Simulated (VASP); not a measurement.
Level of theory: revPBE GGA, VASP's PBE PAW potentials (set 64) (plane waves; VASP).

VASP ran on this input.

**INCAR**
```
SYSTEM = As2Se3
PREC = Accurate
ENCUT = 300
EDIFF = 1E-6
NELM = 100
ALGO = Normal
LREAL = Auto
LASPH = .TRUE.
ISMEAR = 0
SIGMA = 0.05
GGA = RE
LMAXMIX = 4
LWAVE = .FALSE.
LCHARG = .FALSE.
ISIF = 2
```

### POSCAR
```
As2Se3
1
    4.5355870000     0.0000000000     0.0000000000
    0.0000000000    10.4804870000     0.0000000000
   -4.4371690000     0.0000000000    12.1741620000
As Se
8 12
Direct
  0.3803500000   0.1973800000   0.2633700000
  0.6196500000   0.8026200000   0.7366300000
  0.6196500000   0.6973800000   0.2366300000
  0.3803500000   0.3026200000   0.7633700000
  0.1088500000   0.3219000000   0.4849400000
  0.8911500000   0.6781000000   0.5150600000
  0.8911500000   0.8219000000   0.0150600000
  0.1088500000   0.1781000000   0.9849400000
  0.8689100000   0.1242500000   0.4009000000
  0.1310900000   0.8757500000   0.5991000000
  0.1310900000   0.6242500000   0.0991000000
  0.8689100000   0.3757500000   0.9009000000
  0.3143000000   0.4003800000   0.3441800000
  0.6857000000   0.5996200000   0.6558200000
  0.6857000000   0.9003800000   0.1558200000
  0.3143000000   0.0996200000   0.8441800000
  0.5486300000   0.2935900000   0.1195700000
  0.4513700000   0.7064100000   0.8804300000
  0.4513700000   0.7935900000   0.3804300000
  0.5486300000   0.2064100000   0.6195700000
```

File KPOINTS:
```
K-points
0
Gamma
 3 2 1
0 0 0
```

POTCAR, in this order: As Se (PBE.64 set). Program: vasp_std.

**Question.** What will the output report for the number of irreducible k-points (NKPTS), largest plane-wave count, number of space-group operations, FFT grid (NGX, NGY, NGZ)?

**Answer.** 
```
Quantity                                       Value
--------------------------------------  ------------
number of irreducible k-points (NKPTS)             4
largest plane-wave count                        6859
number of space-group operations                   4
FFT grid (NGX, NGY, NGZ)                28 × 60 × 80
```

The structure comes from a computed database's monoclinic As2Se3 entry (space group P2_1/c). The cell was not relaxed at this level. The k-mesh is coarse (spacing up to 0.52 per Å, 2π included), so energies and forces from this run may not be converged in it; the counts above are fixed by the input.
